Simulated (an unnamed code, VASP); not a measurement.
**Cross-check of NiS2 between VASP and the unnamed code**

One calculation is typed for both programs; each brings its own data sets. How far apart do they land? Of the first pair: The structure shown is the start of the unnamed-code relaxation below; VASP solves that cell, so the two are compared at the walk's first step.

Main program and level: unnamed code; plane waves, with VASP 6.6.1 beside it; PBE.

## Step 1: The starting structure

The cell holds 3 atoms: 1 Ni and 2 S. Cell: a = 3.360 Å, b = 3.360 Å, c = 29.452 Å, α = 90.0°, β = 90.0°, γ = 120.0°. Vacuum lies along c. The height across the vacuum is the one that the program set for its solve, not the one typed.

## Step 2: unnamed code: relaxation, PBE

The unnamed code runs on its default PAW (the set named soft_2) files.

The two programs are compared at the cell with which this relaxation starts, whose forces are those of its first step.

The input, input.yaml:

```yaml
crystal:
  lattice:
    - [3.36, 0.0, 0.0]
    - [-1.68, 2.9098453567, 0.0]
    - [0.0, 0.0, 18.8261634772]
  atoms:
    - { symbol: Ni, position: [0.0, 0.0, 0.5] }
    - { symbol: S, position: [0.3333333333, 0.6666666667, 0.5750594639] }
    - { symbol: S, position: [0.6666666667, 0.3333333333, 0.4249405361] }
  periodic: [true, true, false]
kpoints:
  mp_grid: { grid: [9, 9, 1] }
hamiltonian:
  xc: pbe
scf:
  occupations: { method: fermi_dirac, width: 0.02 }
relax:
  f_tol: 0.01
  max_steps: 80
  cell: {}
output:
  write_density: true
  write_potential: true
  elf: true
  volumetric_format: npy
```

Started as:

```sh
> dft run input.yaml --threads 8 --pin off --max-ram 14745MiB --backend cpu --events-out ev --progress --plain --runs-dir out
```

Numbers of over 12 decimals in the logs are rounded to 6 here.

The log of the run:

```text
Warning: crystal.periodic: the lattice vector that does not repeat stood 0.000° off the slab's normal, 18.826 Å along it as the deck builds it. The run solves the slab on a vector along the normal, 29.452 Å long, with every atom where it was (on the deck's vector they left 16.00 Å outside them, and the widest stretch free of ions among them is 1.41 Å). A fractional position that the run reports is one of the run's ce [...]
crystal.periodic: the lattice vector that does not repeat stood 0.000° off the slab's normal, 18.826 Å along it as the deck builds it. The run solves the slab on a vector along the normal, 29.452 Å long, with every atom where it was (on the deck's vector they left 16.00 Å outside them, and the widest stretch free of ions among them is 1.41 Å). A fractional position that the run reports is one of the run's cell, which [...]
Engine: dft, aarch64-unknown-linux-gnu
Pseudopotentials: kind: paw
Pseudopotential: Ni, paw, valence charge 18, recommended cutoff 420 eV (normal), Ni.paw
Pseudopotential: S, paw, valence charge 6, recommended cutoff 420 eV (normal), S.paw
Functional definition: PBE
  parameter kappa = 0.804
  parameter beta = 0.066725
  exchange = pbe_x(kappa = kappa, mu = beta*pi^2/3)
  correlation = pbe_c(beta = beta)
Crystal: 3 atoms, lattice volume = 287.958 Å³
Basis set: ecut = 420 eV, 5679 PW (Γ), exchange–correlation on 48×48×400 points (8 copies of the dense FFT grid, shifted against one another)
Bands: 19, of which v1, the nominal top of the filled ones, is band 15 counted from 1 (14 counted from 0)
Symmetry: 12 space group operations
Space group: P-3m1 (ITA 164), of the structure as read, at distance tolerance 6.6e-5 Å
k-points: 12 of 81
Non-local potential: Ni, projectors of the file, l = 0: 3, l = 1: 2, l = 2: 3, l = 3: 1
Non-local potential: S, projectors of the file, l = 0: 2, l = 1: 2, l = 2: 2
PAW form: soft (Blöchl's): semilocal exchange-correlation on the pseudo side does not see the compensation charge
PAW one-centre angular grid: Ni, 590 points (default); XC on 64 Gauss nodes
PAW one-centre angular grid: S, 110 points (default); XC on 64 Gauss nodes
Initial density: superposition of atomic densities (neutral atoms: chi_scale 0, normalization atom), corrected by the library's trained network
Initial wavefunctions: pseudopotential atomic-orbital guess
Functional: x = pbe(κ = 0.804, μ = 0.219515), c = pbe(β = 0.066725)
SCF iter   1: F=—  HF=-7643.970231 eV  |F-HF|=—  |Δ(HF+E_count)|=         —  Δρ=6.37e-3  dr2=9.77e-2  ethr=1.77e-3  ⟨swp⟩=12.6  Hψ=1864  notcnv=0
preconditioner: auto → LDOS  [insulator: Δε(μ)=0.092 eV  Ē_g=7.776 eV  σ=0.020 eV  W_gap=0.69  n_scr=16 (ndim 8)  ℏωp=10.3 eV  f_vac=0.774  D(μ)=2.13/eV (n_scr^D=10)  ε∞_Penn≈2.7  β→1.0]
SCF iter   2: F=—  HF=-7643.953956 eV  |F-HF|=—  |Δ(HF+E_count)|=   1.63e-2  Δρ=1.09e-3  dr2=6.61e-4  ethr=3.26e-4  ⟨swp⟩=3.1  Hψ=420  notcnv=0
[...]
Crystal: 3 atoms, lattice volume = 286.364 Å³
Basis set: ecut = 420 eV, 5655 PW (Γ), exchange–correlation on 48×48×400 points (8 copies of the dense FFT grid, shifted against one another)
iter 1 solved again at ethr=7.41e-6 eV; its pass at ethr=3.10e-3 eV (dr2=2.22e-3 eV) is discarded
SCF iter   1: F=—  HF=-7644.549995 eV  |F-HF|=—  |Δ(HF+E_count)|=         —  Δρ=1.52e-3  dr2=2.09e-3  ethr=7.41e-6  ⟨swp⟩=4.0  Hψ=1908  notcnv=0
preconditioner: auto → none  [insulator: Δε(μ)=0.595 eV  Ē_g=8.559 eV  σ=0.020 eV  W_gap=1.00  n_scr=16 (ndim 8)  ℏωp=10.3 eV  f_vac=0.791  D(μ)=0.00/eV (n_scr^D=0)  ε∞_Penn≈2.4]
SCF iter   2: F=—  HF=-7644.550596 eV  |F-HF|=—  |Δ(HF+E_count)|=   6.01e-4  Δρ=2.27e-3  dr2=1.13e-2  ethr=6.98e-6  ⟨swp⟩=2.1  Hψ=374  notcnv=0  recentre
SCF iter   3: F=—  HF=-7644.550084 eV  |F-HF|=—  |Δ(HF+E_count)|=   5.12e-4  Δρ=1.59e-3  dr2=5.08e-3  ethr=6.98e-6  ⟨swp⟩=3.6  Hψ=539  notcnv=0
SCF iter   4: F=—  HF=-7644.549566 eV  |F-HF|=—  |Δ(HF+E_count)|=   5.18e-4  Δρ=4.52e-4  dr2=1.63e-4  ethr=6.98e-6  ⟨swp⟩=2.2  Hψ=316  notcnv=0
SCF iter   5: F=—  HF=-7644.549510 eV  |F-HF|=—  |Δ(HF+E_count)|=   5.64e-5  Δρ=1.74e-4  dr2=5.76e-5  ethr=5.44e-7  ⟨swp⟩=2.7  Hψ=430  notcnv=0
SCF iter   6: F=—  HF=-7644.549504 eV  |F-HF|=—  |Δ(HF+E_count)|=   5.67e-6  Δρ=2.35e-5  dr2=8.77e-7  ethr=1.92e-7  ⟨swp⟩=2.4  Hψ=325  notcnv=0
SCF iter   7: F=-7644.549504 eV  HF=-7644.549504 eV  |F-HF|=8.85e-8  |Δ(HF+E_count)|=   5.65e-8  Δρ=4.92e-6  dr2=1.08e-7  ethr=1.00e-9  ⟨swp⟩=14.3  Hψ=2273  notcnv=0
SCF 4 converged in 7 iterations: F = -7644.549504 eV  dr2 = 1.08e-7
  Residual-converged pass: ⟨swp⟩=1.0  Hψ=276  notcnv=0  max |occ|·‖R‖ = 7.0e-9 eV (tolerance 1.0e-8 eV)  dr2=1.08e-7  dr2_onsite=2.92e-8  max |Δocc| = 4.4e-16
relax step   4: F+E_penalty+E_count = -7644.54950394 eV  Δ(F+E_penalty+E_count) = -1.031e-2 eV  max|allowed force component| = 2.058e-2 eV/Å  Δτ_max = 0.0341 Å  P = -0.149 N/m  Ω = 286.364 Å³  energy of the carried Pulay correction = +2.682e-5 eV  fix = [c, alpha, beta]  reactions: c -0.000 N/m  (7 SCF iters, dr2 threshold 3.00e-7 eV, accepted)
[...]
relax step   5: F+E_penalty+E_count = -7644.54960143 eV  Δ(F+E_penalty+E_count) = -9.750e-5 eV  max|allowed force component| = 1.087e-3 eV/Å  Δτ_max = 0.0004 Å  P = -0.012 N/m  Ω = 285.893 Å³  energy of the carried Pulay correction = +3.479e-5 eV  fix = [c, alpha, beta]  reactions: c -0.000 N/m  (5 SCF iters, dr2 threshold 3.37e-8 eV, accepted)
[...]
relax step   6: F+E_penalty+E_count = -7644.54955610 eV  Δ(F+E_penalty+E_count) = +4.534e-5 eV  max|allowed force component| = 1.057e-3 eV/Å  Δτ_max = 0.0000 Å  P = -0.009 N/m  Ω = 285.893 Å³  fix = [c, alpha, beta]  reactions: c -0.000 N/m  stress off target by 9.06e-3 N/m on what of the cell is left free  SCF on the basis re-selected at this cell (its energy is not comparable with the rows above)  (7 SCF iters)
basis re-selected at this cell: Δ(F+E_penalty+E_count) = +4.534e-5 eV, ΔP = +0.002 N/m vs the last step (what re-selecting the basis moved, of the pressure what is left beyond the Pulay correction that the steps carried, after the strain that the cell walked since its last selection, with what the two solves' SCF thresholds leave and, on support functions, any second-order correction that the steps lacked; it is no m [...]
SCF converged after 7 iterations
Free energy (F): -7644.549556 eV
Harris-Foulkes:  -7644.549556 eV  (|F-HF|=1.82e-12)
Internal energy: -7644.549556 eV  (E = F + TS)
E sigma→0 (E₀):  -7644.549556 eV
Entropy (-TS):   -0.000000 eV (-0.000 meV/atom)
Fermi energy:    -5.533863 eV
--- Per-component energies (eV) ---
  E_band       = -872.043450
  E_kinetic    = 493.286703
  E_local      = -58118.709187  (includes V_loc(G=0)·N_el)
  E_nonlocal   = 687.480352
  E_hartree    = 28437.978879
  E_xc         = -278.418161
  E_vxc        = -283.440808  (∫ρ·V_xc dr)
  E_paw        = -2825.627808  (= ΣΔE_a)
  E_vpaw       = -526.618413  (= ΣTr[D̂ρ^β])
  E_aug_tail   = 0.000495  (compensation charges beyond the density's cutoff)
  E_ewald      = 23959.459171
  E_smearing   = -0.000000  (= −TS)
  E_closure    = 0.000000  (closes the sum)
  Σ components = -7644.549556   (vs F -7644.549556, Δ=0.00e0)
--- Forces (eV/Å), atoms counted from 1 ---
  atom   1  Ni     0.00000000     0.00000000     0.00000000
  atom   2  S      0.00000000     0.00000000    -0.00105694
  atom   3  S      0.00000000    -0.00000000     0.00105694
  max |Σ_I F_I| component: 3.47e-18 eV/Å
--- 2D stress c σ (N/m, compression-positive) ---
       -0.009057       0.000000       0.000000
        0.000000      -0.009057       0.000000
        0.000000       0.000000      -0.000000
  P = ½ c Tr σ = -0.0091 N/m
--- Band table (eV; the first three rows and the last of 12) ---
  k-point 0: bands = [... 11 lower, -7.1153, -6.5417, -5.8166, -5.8166, -3.9481, -3.9481, -0.5837, -0.4393]
  k-point 1: bands = [... 11 lower, -7.3059, -6.3520, -6.2269, -5.9668, -4.5279, -4.0324, -0.3416, -0.2198]
  k-point 2: bands = [... 11 lower, -7.6984, -6.8104, -6.4309, -6.1533, -5.2280, -4.1243, 0.1689, 0.3365]
  k-point 11: bands = [... 11 lower, -8.6990, -8.0093, -7.2131, -7.2131, -4.9315, -4.9315, 1.2038, 2.8920]
  the weakly bound empty levels are not read free of the cell's end (no_gap_told)
--- Relaxed structure (5 steps of the walk, 5 accepted, 1 SCFs on fresh bases) ---
  F+E_penalty+E_count = -7644.54955610 eV   max|allowed force component| = 1.057e-3 eV/Å   (the final SCF, on the basis selected at the relaxed cell)
  cell:  # Å, volume = 285.8926 Å³
    - [3.347930, 0, 0]
    - [-1.673965, 2.899392, 0]
    - [0, 0, 29.452327]
  atoms:
    - { symbol: Ni, position: [0, 0, 0.319604] }
    - { symbol: S, position: [0.333333, 0.666667, 0.359338] }
    - { symbol: S, position: [0.666667, 0.333333, 0.279870] }
```

It took 3.7 s on 8 threads of Arm Neoverse V2, shared host; peak memory 0.69 GiB.

## Step 3: VASP: single point, PBE, start cell, pair 1

The same cell, functional, mesh and smearing now go to VASP, with its own data sets.

Lines of VASP's logs that name or quote its potential files are left out.

The input, INCAR:

```
SYSTEM = NiS2
PREC = Accurate
ENCUT = 520
EDIFF = 1E-06
NELM = 120
ISMEAR = -1
SIGMA = 0.02
LREAL = .FALSE.
ALGO = Normal
GGA = PE
NBANDS = 17
LASPH = .TRUE.
LORBIT = 11
LWAVE = .FALSE.
LCHARG = .FALSE.
ISIF = 2
LDIPOL = .TRUE.
IDIPOL = 3
DIPOL = 0.5 0.5 0.32
LVHAR = .TRUE.
GGA_COMPAT = .FALSE.
EFERMI = MIDGAP
NELMDL = -8
```

The input, POSCAR:

```
NiS2
1.0
    3.3600000000      0.0000000000      0.0000000000
   -1.6800000000      2.9098450000      0.0000000000
    0.0000000000      0.0000000000     29.4523270000
Ni S
1 2
Direct
    0.0000000000      0.0000000000      0.3196040163
    0.3333333906      0.6666667812      0.3675826022
    0.6666666094      0.3333332188      0.2716253965
```

The input, KPOINTS:

```
Automatic mesh
0
Gamma
9 9 1
0 0 0
```

PAW data sets: Ni and S (PBE family, release 64).

Started as:

```sh
> mpirun -np 1 vasp_std
```

The log of the run:

```text
[banner, memory and clock lines left out]
running    1 mpi-ranks, on    1 nodes
 distrk:  each k-point on    1 cores,    1 groups
 distr:  one band on    1 cores,    1 groups

 POSCAR found type information on POSCAR NiS
 POSCAR found :  2 types and       3 ions
 LDA part: xc-table for (Slater+PW92), standard interpolation
 POSCAR, INCAR and KPOINTS ok, starting setup
 FFT: planning ... GRIDC
 FFT: planning ... GRID_SOFT
 FFT: planning ... GRID
 WAVECAR not read
 entering main loop
       N       E                     dE             d eps       ncg     rms          rms(c)
DAV:   1     0.154514697821E+03    0.15451E+03   -0.74166E+03   408   0.947E+02
DAV:   2     0.622013040243E+01   -0.14829E+03   -0.14206E+03   558   0.210E+02
DAV:   3    -0.163856560916E+02   -0.22606E+02   -0.21919E+02   529   0.831E+01
DAV:   4    -0.171756603434E+02   -0.79000E+00   -0.78752E+00   548   0.194E+01
DAV:   5    -0.171932345830E+02   -0.17574E-01   -0.17569E-01   600   0.275E+00
DAV:   6    -0.171937604684E+02   -0.52589E-03   -0.52587E-03   616   0.445E-01
DAV:   7    -0.171937875708E+02   -0.27102E-04   -0.27102E-04   615   0.916E-02
DAV:   8    -0.171937880185E+02   -0.44775E-06   -0.44773E-06   552   0.889E-03    0.193E+01
DAV:   9    -0.294990513643E+02   -0.12305E+02   -0.65468E+01   480   0.182E+02    0.409E+01
DAV:  10    -0.190632465797E+02    0.10436E+02   -0.11698E+01   514   0.700E+01    0.208E+01
DAV:  11    -0.140112915534E+02    0.50520E+01   -0.14351E+01   521   0.824E+01    0.695E+00
DAV:  12    -0.139581357425E+02    0.53156E-01   -0.27443E+00   515   0.338E+01    0.434E+00
DAV:  13    -0.138310989290E+02    0.12704E+00   -0.35836E-01   643   0.914E+00    0.212E+00
DAV:  14    -0.138011459984E+02    0.29953E-01   -0.40550E-02   631   0.331E+00    0.115E+00
[...]
DAV:  24    -0.137910969683E+02   -0.21966E-04   -0.18621E-06   421   0.144E-02    0.498E-03
DAV:  25    -0.137911158055E+02   -0.18837E-04   -0.12273E-06   379   0.805E-03    0.346E-03
DAV:  26    -0.137911238219E+02   -0.80164E-05   -0.51309E-07   405   0.121E-02    0.245E-03
DAV:  27    -0.137911303714E+02   -0.65495E-05   -0.16354E-07   404   0.398E-03    0.961E-04
DAV:  28    -0.137911326585E+02   -0.22871E-05   -0.85259E-08   422   0.356E-03    0.502E-04
DAV:  29    -0.137911343602E+02   -0.17017E-05   -0.52129E-08   406   0.124E-03    0.348E-04
DAV:  30    -0.137911355089E+02   -0.11487E-05   -0.23123E-08   380   0.841E-04    0.511E-04
DAV:  31    -0.137911359740E+02   -0.46505E-06   -0.89381E-09   387   0.995E-04
   1 F= -.13791136E+02 E0= -.13788867E+02  d E =-.453741E-02
```

[end of part 1 of 2]

[Lines on the potential files, build, host, timing and source positions are cut from VASP's logs without a mark.]

[Logs are printed without paths, hosts, clocks, repeated set-up lines and the standing remarks that a program may print on its own settings, such as how far it seeks lower states.]

[Hosts, paths, dates, database ids (printed as entryN), source tags and the programs' standing remarks are cut or masked in the printed files.]

[VASP runs that did not converge can be left out without a line of their own.]
